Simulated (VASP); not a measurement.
These are PBEsol GGA, VASP's PBE PAW potentials (set 64) (plane waves; VASP) values and carry that method's errors.

Input for VASP

### POSCAR
```
HgTe
1
    4.5180791942     0.0000000000     0.0000000000
    0.0000000000     4.6102848921     0.0000000000
    0.0000000000     0.0000000000     6.5978801443
Hg Te
2 2
Direct
  0.0000000000   0.0000000000   0.9977347030
  0.5000000000   0.5000000000   0.4977347030
  0.5000000000   0.0000000000   0.2522652970
  0.0000000000   0.5000000000   0.7522652970
```

**INCAR**
```
! general
SYSTEM             =HgTe
PREC               =Accurate
ENCUT              =500
LREAL              =.FALSE.
LASPH              =.TRUE.

! electronic loop
EDIFF              =1E-6   ! SCF stop (eV)
NELM               =100   ! most electronic steps
ALGO               =Normal   ! blocked Davidson
LMAXMIX            =6   ! l cut-off of mixed one-centre charges

! smearing
ISMEAR             =1
SIGMA              =0.1   ! width (eV)

! functional
GGA                =PS   ! PBEsol

! ions
IBRION             =2   ! conjugate gradients
NSW                =30   ! most ionic steps
ISIF               =3   ! ions, shape and volume
EDIFFG             =-0.01   ! ionic stop

! output
LWAVE              =.FALSE.
LCHARG             =.FALSE.

! other
LATTICE_CONSTRAINTS=.FALSE. .FALSE. .TRUE.
```

File KPOINTS:
```
Automatic mesh
0
Gamma
7 7 5
0 0 0
```

POTCAR, in this order: Hg Te (PBE.64 set). Program: vasp_std.

Output

### OUTCAR
```
 ion  position               nearest neighbor table
   1  0.000  0.000  0.998-   3 2.81   3 2.81   4 2.82   4 2.82
   2  0.500  0.500  0.498-   4 2.81   4 2.81   3 2.82   3 2.82
   3  0.500  0.000  0.252-   1 2.81   1 2.81   2 2.82   2 2.82
   4  0.000  0.500  0.752-   2 2.81   2 2.81   1 2.82   1 2.82
  LATTYP: Found a simple orthorhombic cell.
 ALAT       =     4.5180791942
 B/A-ratio  =     1.0204081633
 C/A-ratio  =     1.4603285734
 Subroutine PRICEL returns following result:
  LATTYP: Found a body centered orthorhombic cell.
 ALAT       =     4.5180791942
 B/A-ratio  =     1.0204081633
 C/A-ratio  =     1.4603285734
 Subroutine GETGRP returns: Found  4 space group operations
The static configuration has the point symmetry C_2v.
The dynamic configuration has the point symmetry C_2v.
 Subroutine INISYM returns: Found  4 space group operations
 Subroutine IBZKPT returns following result:
 Found     48 irreducible k-points:

 Following reciprocal coordinates:
            Coordinates               Weight
  0.000000  0.000000  0.000000      1.000000
  0.142857  0.000000  0.000000      2.000000
  0.285714  0.000000  0.000000      2.000000
  0.428571  0.000000  0.000000      2.000000
  0.000000  0.142857  0.000000      2.000000
  0.142857  0.142857  0.000000      4.000000
  0.285714  0.142857  0.000000      4.000000
  0.428571  0.142857  0.000000      4.000000
  0.000000  0.285714  0.000000      2.000000
  0.142857  0.285714  0.000000      4.000000
  0.285714  0.285714  0.000000      4.000000
  0.428571  0.285714  0.000000      4.000000
  0.000000  0.428571  0.000000      2.000000
  0.142857  0.428571  0.000000      4.000000
  0.285714  0.428571  0.000000      4.000000
  0.428571  0.428571  0.000000      4.000000
  0.000000  0.000000  0.200000      2.000000
  0.142857  0.000000  0.200000      4.000000
  0.285714  0.000000  0.200000      4.000000
  0.428571  0.000000  0.200000      4.000000
  0.000000  0.142857  0.200000      4.000000
  0.142857  0.142857  0.200000      8.000000
  0.285714  0.142857  0.200000      8.000000
  0.428571  0.142857  0.200000      8.000000
  0.000000  0.285714  0.200000      4.000000
  0.142857  0.285714  0.200000      8.000000
  0.285714  0.285714  0.200000      8.000000
  0.428571  0.285714  0.200000      8.000000
  0.000000  0.428571  0.200000      4.000000
  0.142857  0.428571  0.200000      8.000000
  0.285714  0.428571  0.200000      8.000000
  0.428571  0.428571  0.200000      8.000000
  0.000000  0.000000  0.400000      2.000000
  0.142857  0.000000  0.400000      4.000000
  0.285714  0.000000  0.400000      4.000000
  0.428571  0.000000  0.400000      4.000000
  0.000000  0.142857  0.400000      4.000000
  0.142857  0.142857  0.400000      8.000000
  0.285714  0.142857  0.400000      8.000000
  0.428571  0.142857  0.400000      8.000000
...
   k-points           NKPTS =     48   k-points in BZ     NKDIM =     48   number of bands    NBANDS=     22
   number of dos      NEDOS =    301   number of ions     NIONS =      4
   total plane-waves  NPLWV =  62208
   dimension x,y,z NGX =    36 NGY =   36 NGZ =   48
   dimension x,y,z NGXF=    72 NGYF=   72 NGZF=   96
   ions per type =               2   2
   PREC   = accura    normal or accurate (medium, high low for compatibility)
   ISTART =      0    job   : 0-new  1-cont  2-samecut
   ICHARG =      2    charge: 1-file 2-atom 10-const
   ISPIN  =      1    spin polarized calculation?
   LNONCOLLINEAR =      F non collinear calculations
   LSORBIT =      F    spin-orbit coupling
...
```

File OSZICAR:
```
       N       E                     dE             d eps       ncg     rms          rms(c)
DAV:   1     0.230952985121E+03    0.23095E+03   -0.15606E+04  2112   0.138E+03
DAV:   2     0.289421423584E+01   -0.22806E+03   -0.22240E+03  2358   0.312E+02
DAV:   3    -0.904463786538E+01   -0.11939E+02   -0.11856E+02  2496   0.714E+01
DAV:   4    -0.920895355000E+01   -0.16432E+00   -0.16423E+00  2696   0.767E+00
DAV:   5    -0.921065773394E+01   -0.17042E-02   -0.17041E-02  2554   0.799E-01    0.108E+01
DAV:   6    -0.876210677241E+01    0.44855E+00   -0.12486E+00  2292   0.131E+01    0.834E+00
DAV:   7    -0.875115130396E+01    0.10955E-01   -0.40546E-01  2208   0.381E+00    0.291E+00
DAV:   8    -0.874461993212E+01    0.65314E-02   -0.50836E-02  2262   0.241E+00    0.907E-01
DAV:   9    -0.874457302029E+01    0.46912E-04   -0.44694E-03  2394   0.710E-01    0.290E-01
DAV:  10    -0.874446879367E+01    0.10423E-03   -0.55256E-04  2386   0.232E-01    0.521E-02
DAV:  11    -0.874448047914E+01   -0.11685E-04   -0.23579E-04  2234   0.132E-01    0.529E-02
DAV:  12    -0.874447566969E+01    0.48095E-05   -0.19965E-05  2370   0.439E-02    0.391E-02
DAV:  13    -0.874447361851E+01    0.20512E-05   -0.16539E-05  2262   0.286E-02    0.218E-02
DAV:  14    -0.874447404448E+01   -0.42597E-06   -0.18951E-06  1826   0.935E-03
   1 F= -.87444740E+01 E0= -.87444492E+01  d E =-.874447E+01
```

File OUTCAR:
```
------------------------ aborting loop because EDIFF is reached ----------------------------------------
  FORCE on cell =-STRESS in cart. coord.  units (eV):
  Direction    XX          YY          ZZ          XY          YZ          ZX
  --------------------------------------------------------------------------------------
  Total        0.6740560     -0.0161552     -0.0018870      0.0000000      0.0000000      0.0000000
  in kB        7.8581539     -0.1883372     -0.0219984      0.0000000      0.0000000      0.0000000
  external PRESSURE =       2.5492728 kB  Pullay stress =       0.0000000 kB
  volume of cell :      137.43
      direct lattice vectors                 reciprocal lattice vectors
     4.518079194  0.000000000  0.000000000     0.221332995  0.000000000  0.000000000
     0.000000000  4.610284892  0.000000000     0.000000000  0.216906335  0.000000000
     0.000000000  0.000000000  6.597880144     0.000000000  0.000000000  0.151563832
 POSITION                                       TOTAL-FORCE (eV/Angst)
 -----------------------------------------------------------------------------------
      0.00000      0.00000      6.58293        -0.000000     -0.000000      0.000697
      2.25904      2.30514      3.28399         0.000000      0.000000      0.000697
      2.25904      0.00000      1.66442        -0.000000     -0.000000     -0.000697
      0.00000      2.30514      4.96336        -0.000000     -0.000000     -0.000697
 -----------------------------------------------------------------------------------
    total drift:                                0.000000      0.000000      0.001236
  FREE ENERGIE OF THE ION-ELECTRON SYSTEM (eV)
  ---------------------------------------------------
  free  energy   TOTEN  =        -8.7444740445 eV

  energy  without entropy=       -8.7443993981  energy(sigma->0) =       -8.74444916

 reached required accuracy - stopping structural energy minimisation
```
(Selected blocks of OUTCAR.)

The compound is HgTe in the zinc blende structure. This cell is periodic bulk without vacuum. It stands for a strained film: the in-plane strain is held at -2 % along x and 0 % along y, and of the cell's lengths only the one along z is free to relax.
